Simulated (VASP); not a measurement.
HgSe (zinc blende): the band gap from VASP (plane waves, PAW) at several levels of theory. Gaps are without spin-orbit coupling. "0 (metallic)" means that no gap was found: here that is a zero-gap semimetal, whose inverted bands touch at Γ, and not an ordinary metal. Each level names its cell: its own relaxed one, PBE's, or a given one near the measured cell.

```
level                   band gap (eV)
----------------------  -------------
LDA (given cell)         0 (metallic)
PBE (own cell)           0 (metallic)
PBEsol (own cell)        0 (metallic)
RPBE (own cell)          0 (metallic)
AM05 (own cell)          0 (metallic)
PBE-D3(BJ) (own cell)    0 (metallic)
PBE-D4 (own cell)        0 (metallic)
optB88-vdW (own cell)    0 (metallic)
rev-vdW-DF2 (own cell)   0 (metallic)
HSE06 (PBE cell)         0 (metallic)
B3LYP (PBE cell)                 0.29
```

The cell of the LDA (given cell) run:

```
HgSe
1.0
    0.00000     3.04000     3.04000
    3.04000     0.00000     3.04000
    3.04000     3.04000     0.00000
Hg Se
1 1
Direct
  0.00000   0.00000   0.00000
  0.25000   0.25000   0.25000
```

Only levels that ran to the end are used. Left out are those held back, those with too coarse a band path, GW runs whose mesh misses a band edge, hybrids' fits of cells that aren't cubic and levels without matching references; a question may draw on a part of the rest.

The compound is HgSe in the zinc blende structure. The cell of the LDA run was not relaxed at that level.
